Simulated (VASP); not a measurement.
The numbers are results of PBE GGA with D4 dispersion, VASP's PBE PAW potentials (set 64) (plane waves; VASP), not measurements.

VASP ran on this input.

### INCAR
```
LMAXMIX=4   ! l cut-off of mixed one-centre charges
GGA=PE
ISMEAR=-5
EDIFF=1E-7   ! SCF stop (eV)
LREAL=.FALSE.   ! projection in real space or not
LASPH=.TRUE.
NELM=100   ! most electronic steps
ENCUT=520   ! plane-wave cut-off (eV)
LWAVE=.FALSE.
LORBIT=11   ! lm-projected
ISIF=2   ! forces and stress, cell fixed
ALGO=Normal   ! blocked Davidson
IVDW=13
LCHARG=.TRUE.
SYSTEM=Sn
PREC=Accurate
NEDOS=601   ! DOS grid
```

File KPOINTS:
```
Automatic mesh
0
Gamma
11 11 11
0 0 0
```

POSCAR:
```
Sn
1
   -0.0000000000     3.2806401763     3.2806401763
    3.2806401763     0.0000000000     3.2806401763
    3.2806401763     3.2806401763    -0.0000000000
Sn
2
Direct
  0.0000000000   0.0000000000   0.0000000000
  0.2500000000   0.2500000000   0.2500000000
```

POTCAR, in this order: Sn_d (PBE.64 set). Program: vasp_std.

### Question
What will the output report for the number of irreducible k-points (NKPTS), largest plane-wave count, number of space-group operations, FFT grid (NGX, NGY, NGZ)?

### Answer

| Item | Value |
|---|---|
| number of irreducible k-points (NKPTS) | 56 |
| largest plane-wave count | 1917 |
| number of space-group operations | 48 |
| FFT grid (NGX, NGY, NGZ) | 36 × 36 × 36 |

The compound is Sn in the diamond structure, grey tin, stable below 13 °C. It was relaxed first.
